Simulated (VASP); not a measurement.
# PW (CsCl type) (Pm-3m) in VASP: notebook

Runs on PW (CsCl type). Level: PBE. Tasks: single point.

Everything below comes from runs of VASP 6.6.1. Logs are shortened: lines on timing, memory, paths and dates and some standing lists are left out, and cuts for length are marked.

## 1. The cell of the first run

The structure is cubic, space group Pm-3m (No. 221). The conventional cell has a = 2.855 Å, b = 2.855 Å, c = 2.855 Å, α = 90.00°, β = 90.00°, γ = 90.00°. W (site symmetry m-3m) has 8 P at 2.47 Å and 6 W at 2.85 Å within 3.3 Å. P (site symmetry m-3m) has 8 W at 2.47 Å and 6 P at 2.85 Å within 3.3 Å.

## 2. Single point, PBE (11.63 Å³/atom)

The input, INCAR:

```
PREC = Accurate ; ENCUT = 500
EDIFF = 1E-6 ; ISMEAR = -1
SIGMA = 0.1 ; LREAL = F
LASPH = T ; NELM = 120
ALGO = Normal ; ISIF = 2
LWAVE = F ; LCHARG = F
GGA = PE ; NBANDS = 16
GGA_COMPAT = F
```

The input, KPOINTS:

```
regular mesh
0
Gamma
  13 13 13
```

The input, POSCAR:

```
PW
1.0
    2.8549274487      0.0000000000      0.0000000000
    0.0000000000      2.8549274487      0.0000000000
    0.0000000000      0.0000000000      2.8549274487
W P
1 1
Direct
    0.0000000000      0.0000000000      0.0000000000
    0.5000000000      0.5000000000      0.5000000000
```

Potentials or basis: VASP PAW PBE potentials, release 64 (W_sv, P).

Command:

```sh
cat potpaw_PBE.64/W_sv/POTCAR potpaw_PBE.64/P/POTCAR > POTCAR
mpirun -np 1 vasp_std > vasp.out
```

OUTCAR:

```text
PREC = Accurate
   ENCUT = 500
   EDIFF = 1E-6
   ISMEAR = -1
   LREAL = F
   LASPH = T
   NELM = 120
   ISIF = 2
   GGA = PE

 ion  position               nearest neighbor table
   1  0.000  0.000  0.000-   2 2.47   2 2.47   2 2.47   2 2.47   2 2.47   2 2.47   2 2.47   2 2.47

   2  0.500  0.500  0.500-   1 2.47   1 2.47   1 2.47   1 2.47   1 2.47   1 2.47   1 2.47   1 2.47

  LATTYP: Found a simple cubic cell.
 ALAT       =     2.8549274487

  Lattice vectors:

 A1 = (   2.8549274487,   0.0000000000,   0.0000000000)
 A2 = (   0.0000000000,   2.8549274487,   0.0000000000)
 A3 = (   0.0000000000,   0.0000000000,   2.8549274487)

Analysis of symmetry for initial positions (statically):
=====================================================================
 Subroutine PRICEL returns:
 Original cell was already a primitive cell.

 Routine SETGRP: Setting up the symmetry group for a
 simple cubic supercell.

 Subroutine GETGRP returns: Found 48 space group operations
 (whereof 48 operations were pure point group operations)
 out of a pool of 48 trial point group operations.

The static configuration has the point symmetry O_h .

Analysis of symmetry for dynamics (positions and initial velocities):
=====================================================================
 Subroutine PRICEL returns:
 Original cell was already a primitive cell.

 Routine SETGRP: Setting up the symmetry group for a
 simple cubic supercell.

 Subroutine GETGRP returns: Found 48 space group operations
 (whereof 48 operations were pure point group operations)
 out of a pool of 48 trial point group operations.

The dynamic configuration has the point symmetry O_h .

 Subroutine INISYM returns: Found 48 space group operations
 (whereof 48 operations are pure point group operations),
 and found     1 'primitive' translations

----------------------------------------------------------------------------------------

                                     Primitive cell

  volume of cell :      23.2694

  direct lattice vectors                    reciprocal lattice vectors
     2.854927449  0.000000000  0.000000000     0.350271598  0.000000000  0.000000000
     0.000000000  2.854927449  0.000000000     0.000000000  0.350271598  0.000000000
     0.000000000  0.000000000  2.854927449     0.000000000  0.000000000  0.350271598

  length of vectors
     2.854927449  2.854927449  2.854927449     0.350271598  0.350271598  0.350271598

  position of ions in fractional coordinates (direct lattice)
     0.000000000  0.000000000  0.000000000
[... 72 lines left out ...]
   ISPIN  =      1    spin polarized calculation?
   LNONCOLLINEAR =      F non collinear calculations
   LSORBIT =      F    spin-orbit coupling
   LASPH  =      T    aspherical Exc in radial PAW
   ENCUT  =  500.0 eV  36.75 Ry    6.06 a.u.   5.21  5.21  5.21*2*pi/ulx,y,z
   NELM   =    120;   NELMIN=  2; NELMDL= -5     # of ELM steps
   EDIFF  = 0.1E-05   stopping-criterion for ELM
   LREAL  =      F    real-space projection
[... 7 lines left out ...]
   TEBEG  =    0.0;   TEEND  =   0.0 temperature during run
   PSTRESS=    0.0 pullay stress
   NELECT =      19.0000    total number of electrons
   NUPDOWN=      -1.0000    fix difference up-down
   EMIN   =  10.00;   EMAX   =-10.00  energy-range for DOS
   EFERMI =   0.00;   METHOD = LEGACY
   ISMEAR =    -1;   SIGMA  =   0.10  broadening in eV -4-tet -1-fermi 0-gaus
   EFERMI_NEDOS =   21; number of points for ismear=-14 and -15
   IALGO  =     38    algorithm
   IMIX   =      4    mixing-type and parameters
     AMIX     =   0.40;   BMIX     =  1.00
     AMIX_MAG =   1.60;   BMIX_MAG =  1.00
  volume/ion in A,a.u.               =      11.63        78.51
  Fermi-wavevector in a.u.,A,eV,Ry     =   1.530139  2.891544 31.855676  2.341326
  Thomas-Fermi vector in A             =   2.637663
   LORBIT       =      0    0 simple, 1 ext, 2 COOP (PROOUT), +10 PAW based schemes
   GGA     = PE    functional components
   LHFCALC =     F    Hartree Fock is set to
   AEXX    =    0.0000 exact exchange contribution
   IVDW    =     0    specifies the selected vdW correction
   LEPSILON=     F    determine dielectric tensor
   LRPA    =     F    only Hartree local field effects (RPA)
 non-spin polarized calculation
  energy-cutoff  :      500.00
  volume of cell :       23.27
 maximum number of plane-waves:       619
 NGX is ok and might be reduce to    24
   NGX = 11   NGY = 11   NGZ = 11

 number of electron      18.9999998 magnetization

 Free energy of the ion-electron system (eV)
  ---------------------------------------------------
  ext. energy  EPLUGINS =         0.00000000
  ---------------------------------------------------
  free energy    TOTEN  =       -17.90170781 eV

  energy without entropy =      -17.87060059  energy(sigma->0) =      -17.88615420

 E-fermi :  14.6662     XC(G=0): -14.0174

 val. band max:       14.6614184907   @ k =   0.3846   0.2308   0.0769
 cond. band min:      14.6815110096   @ k =   0.4615   0.4615   0.1538
 fundamental gap:      0.0200925190
 Fermi energy:        14.6662217910

 k-point     1 :       0.0000    0.0000    0.0000
  band No.  band energies     occupation
      1     -59.0105      2.00000
      2     -23.1292      2.00000
      3     -23.1292      2.00000
      4     -23.1292      2.00000
      5      -1.6637      2.00000
      6       9.4103      2.00000
[... 433 lines left out ...]
      3     -23.5422      2.00000
      4     -23.0213      2.00000
      5       1.9279      2.00000
      6       6.8380      2.00000
[... 8 lines left out ...]
     15      24.6031      0.00000
     16      29.2729      0.00000

 [... further k-points ...]

------------------------ aborting loop because EDIFF is reached ----------------------------------------

  FORCE on cell =-STRESS in cart. coord.  units (eV):
  Direction    XX          YY          ZZ          XY          YZ          ZX
  --------------------------------------------------------------------------------------
  -------------------------------------------------------------------------------------
  Total        8.7648304      8.7648304      8.7648304     -0.0000000     -0.0000000     -0.0000000
  in kB      603.4883239    603.4883239    603.4883239     -0.0000000     -0.0000000     -0.0000000
  external PRESSURE =     603.4883239 kB  Pullay stress =       0.0000000 kB

 VOLUME and BASIS-vectors are now :
 -----------------------------------------------------------------------------
  energy-cutoff  :      500.00
  volume of cell :       23.27
      direct lattice vectors                 reciprocal lattice vectors
     2.854927449  0.000000000  0.000000000     0.350271598  0.000000000  0.000000000
     0.000000000  2.854927449  0.000000000     0.000000000  0.350271598  0.000000000
     0.000000000  0.000000000  2.854927449     0.000000000  0.000000000  0.350271598

 POSITION                                       TOTAL-FORCE (eV/Angst)
 -----------------------------------------------------------------------------------
      0.00000      0.00000      0.00000         0.000000      0.000000      0.000000
      1.42746      1.42746      1.42746         0.000000      0.000000      0.000000
 -----------------------------------------------------------------------------------
    total drift:                                0.000000      0.000000      0.000000

  FREE ENERGIE OF THE ION-ELECTRON SYSTEM (eV)
  ---------------------------------------------------
  free  energy   TOTEN  =       -17.9017078147 eV

  energy  without entropy=      -17.8706005860  energy(sigma->0) =      -17.88615420
```

OSZICAR:

```text
N       E                     dE             d eps       ncg     rms          rms(c)
DAV:   1     0.117925688522E+03    0.11793E+03   -0.93338E+03  2688   0.122E+03
DAV:   2    -0.156725142728E+02   -0.13360E+03   -0.13001E+03  3272   0.337E+02
DAV:   3    -0.186671350492E+02   -0.29946E+01   -0.29745E+01  3064   0.467E+01
DAV:   4    -0.186834265497E+02   -0.16292E-01   -0.16290E-01  3368   0.384E+00
DAV:   5    -0.186835779272E+02   -0.15138E-03   -0.15138E-03  3184   0.355E-01    0.326E+01
DAV:   6    -0.179650693457E+02    0.71851E+00   -0.17967E+00  2968   0.124E+01    0.135E+01
DAV:   7    -0.179124321027E+02    0.52637E-01   -0.56125E-02  3016   0.203E+00    0.485E+00
DAV:   8    -0.179017632079E+02    0.10669E-01   -0.10388E-02  3120   0.670E-01    0.236E-01
DAV:   9    -0.179017167624E+02    0.46446E-04   -0.27439E-04  3232   0.122E-01    0.139E-01
DAV:  10    -0.179017132547E+02    0.35077E-05   -0.72061E-05  2880   0.107E-01    0.237E-02
DAV:  11    -0.179017081145E+02    0.51402E-05   -0.48493E-06  3216   0.249E-02    0.724E-03
DAV:  12    -0.179017078147E+02    0.29987E-06   -0.25952E-07  1688   0.468E-03
   1 F= -.17901708E+02 E0= -.17886154E+02  d E =-.311072E-01
```

Run time: 14 s. Hardware: 1 thread of AMD EPYC 9R45 (Zen 5), shared host; peak memory 0.13 GiB.

What came out:

| Item | Value |
| --- | --- |
| Free energy | -17.9017 eV |
| Pressure | 60.3 GPa |
| Band gap on the k mesh | zero (an odd number of electrons rules out a gap without spin polarisation) |

Caveat: the cell stands under pressure; spin-orbit coupling is left out, which moves the levels of the heavy elements.

## 3. Single point, PBE (13.00 Å³/atom)

This run uses another cell than the first one, of 13.00 Å³/atom.

The input, INCAR:

```
SYSTEM = PW
ALGO = Normal
EDIFF = 1E-6
ENCUT = 500
GGA = PE
GGA_COMPAT = .FALSE.
ISIF = 2
ISMEAR = -1
LASPH = .TRUE.
LCHARG = .FALSE.
LREAL = .FALSE.
LWAVE = .FALSE.
NBANDS = 16
NELM = 120
PREC = Accurate
SIGMA = 0.1
```

The input, KPOINTS:

```
k-points
0
G
  13 13 13
  0 0 0
```

The input, POSCAR:

```
PW
1.0
    2.9627611144      0.0000000000      0.0000000000
    0.0000000000      2.9627611144      0.0000000000
    0.0000000000      0.0000000000      2.9627611144
W P
1 1
Direct
    0.0000000000      0.0000000000      0.0000000000
    0.5000000000      0.5000000000      0.5000000000
```

Potentials or basis: VASP PAW PBE potentials, release 64 (W_sv, P).

Command:

```sh
cat potpaw_PBE.64/W_sv/POTCAR potpaw_PBE.64/P/POTCAR > POTCAR
mpirun -np 1 vasp_std > vasp.out
```

Wall time 14 s (1 thread of AMD EPYC 9R45 (Zen 5), shared host); peak memory 0.13 GiB.

It converged, with:

| Item | Value |
| --- | --- |
| Free energy | -18.5122 eV |
| Pressure | 15.1 GPa |
| Band gap on the k mesh | zero (an odd number of electrons rules out a gap without spin polarisation) |

Levels at points of the mesh, in eV from the Fermi level:
```csv
k point,band 6,band 7,band 8,band 9,band 10,band 11,band 12,band 13
"(0.00, 0.00, 0.00)",-4.52,-4.52,0.02,0.02,0.02,1.64,1.64,1.64
```

Caveat: the cell stands under pressure; spin-orbit coupling is left out, which moves the levels of the heavy elements.

## 4. Single point, PBE

This run uses another cell than the first one, of 13.69 Å³/atom.

The input, INCAR:

```
SYSTEM = PW
  PREC = Accurate
  ENCUT = 500
  EDIFF = 1E-6
  ISMEAR = -1
  SIGMA = 0.1
  LREAL = .False.
  LASPH = .True.
  NELM = 120
  ALGO = Normal
  ISIF = 2
  LWAVE = .False.
  LCHARG = .True.
  GGA = PE
  LELF = .True.
  LVHAR = .True.
  NBANDS = 16
  GGA_COMPAT = .False.
```

The input, KPOINTS:

```
regular mesh
0
Gamma
  13 13 13
  0 0 0
```

The input, POSCAR:

```
PW
1.0
    3.0138532430      0.0000000000      0.0000000000
    0.0000000000      3.0138532430      0.0000000000
    0.0000000000      0.0000000000      3.0138532430
W P
1 1
Direct
    0.0000000000      0.0000000000      0.0000000000
    0.5000000000      0.5000000000      0.5000000000
```

Command:

```sh
cat potpaw_PBE.64/W_sv/POTCAR potpaw_PBE.64/P/POTCAR > POTCAR
mpirun -np 1 vasp_std > vasp.out
```

Run time: 14 s. Hardware: 1 thread of AMD EPYC 9R45 (Zen 5), shared host; peak memory 0.13 GiB.

The run converged. Its results:

| Item | Value |
| --- | --- |
| Free energy | -18.5754 eV |
| Pressure | 0.2 GPa |
| Band gap on the k mesh | zero (an odd number of electrons rules out a gap without spin polarisation) |

Levels at points of the mesh, in eV from the Fermi level:
| k point | band 6 | band 7 | band 8 | band 9 | band 10 | band 11 | band 12 | band 13 |
| --- | --- | --- | --- | --- | --- | --- | --- | --- |
| (0.00, 0.00, 0.00) | -4.21 | -4.21 | -0.05 | -0.05 | -0.05 | 1.53 | 1.53 | 1.53 |

Caveat: spin-orbit coupling is left out, which moves the levels of the heavy elements.

## 5. Single point, PBE

This run uses another cell than the first one, of 13.69 Å³/atom.

The input, INCAR:

```
PREC = Accurate ; ENCUT = 500
EDIFF = 1E-6 ; ISMEAR = -1
SIGMA = 0.1 ; LREAL = F
LASPH = T ; NELM = 120
ALGO = Normal ; ISIF = 2
LWAVE = F ; LCHARG = F
GGA = PE ; NBANDS = 16
GGA_COMPAT = F
```

The input, KPOINTS:

```
Automatic mesh
0
Gamma
  13 13 13
```

POSCAR is that of step 4.

Command:

```sh
cat potpaw_PBE.64/W_sv/POTCAR potpaw_PBE.64/P/POTCAR > POTCAR
mpirun -np 1 vasp_std > vasp.out
```

Run time: 14 s. Hardware: 1 thread of AMD EPYC 9R45 (Zen 5), shared host; peak memory 0.13 GiB.

It converged, with:

| Property | Result |
| --- | --- |
| Free energy | -18.5754 eV |
| Pressure | 0.2 GPa |
| Band gap on the k mesh | zero (an odd number of electrons rules out a gap without spin polarisation) |

Levels at points of the mesh, in eV from the Fermi level:
```
           k point  band 5  band 6  band 7  band 8  band 9  band 10  band 11  band 12  band 13  band 14
(0.00, 0.00, 0.00)  -14.96   -4.21   -4.21   -0.05   -0.05    -0.05     1.53     1.53     1.53     5.83
```

Caveat: spin-orbit coupling is left out, which moves the levels of the heavy elements.

## 6. Single point, PBE

This run uses another cell than the first one, of 13.69 Å³/atom.

The input, INCAR:

```
PREC     = Accurate       # precision mode
ENCUT    = 500            # plane-wave cutoff, eV
EDIFF    = 1E-6           # SCF threshold, eV
ISMEAR   = -1             # smearing method
SIGMA    = 0.1            # smearing width, eV
LREAL    = F              # projectors in reciprocal space
LASPH    = T              # aspherical terms in the spheres
NELM     = 120            # most SCF steps
ALGO     = Normal         # electronic algorithm
ISIF     = 2              # what is computed and relaxed
LWAVE    = F              # write WAVECAR
LCHARG   = F              # write CHGCAR
GGA      = PE             # functional
NBANDS   = 16             # bands
GGA_COMPAT= F
```

The input, KPOINTS:

```
Automatic mesh
0
Gamma
  13 13 13
  0.5 0.5 0.5
```

POSCAR is that of step 5.

Potentials or basis: VASP PAW PBE potentials, release 64 (W_sv, P).

Command:

```sh
cat potpaw_PBE.64/W_sv/POTCAR potpaw_PBE.64/P/POTCAR > POTCAR
mpirun -np 1 vasp_std > vasp.out
```

Run time: 14 s. Hardware: 1 thread of AMD EPYC 9R45 (Zen 5), shared host; peak memory 0.13 GiB.

It converged, with:

| Property | Result |
| --- | --- |
| Free energy | -18.5671 eV |
| Pressure | 0.4 GPa |
| Band gap on the k mesh | zero (an odd number of electrons rules out a gap without spin polarisation) |

Levels at points of the mesh, in eV from the Fermi level:
```
           k point  band 8  band 9  band 10  band 11  band 12  band 13
(0.50, 0.50, 0.50)   -7.43    2.89     2.89     2.89     4.15     4.15
```

Caveat: spin-orbit coupling is left out, which moves the levels of the heavy elements.

## 7. Summary

```tsv
cell	k mesh	gap on the mesh (eV)	pressure (GPa)
a = 2.855 Å, 2 atoms	13 × 13 × 13	none	60.3
a = 2.963 Å, 2 atoms	13 × 13 × 13	none	15.1
a = 3.014 Å, 2 atoms	13 × 13 × 13	none	0.2
a = 3.014 Å, 2 atoms	13 × 13 × 13, shifted	none	0.4
```

Alike in all rows: task single point; level PBE; potentials or basis VASP PAW PBE potentials, release 64 (W_sv, P); no spin polarisation; cutoff (eV) 500; smearing fermi-dirac 0.1 eV.

Caveats: spin-orbit coupling is left out, which moves the levels of the heavy elements; the cell stands under pressure (at least some runs).

Total energies depend on the potentials used, so only differences within one code and one set of settings carry meaning.
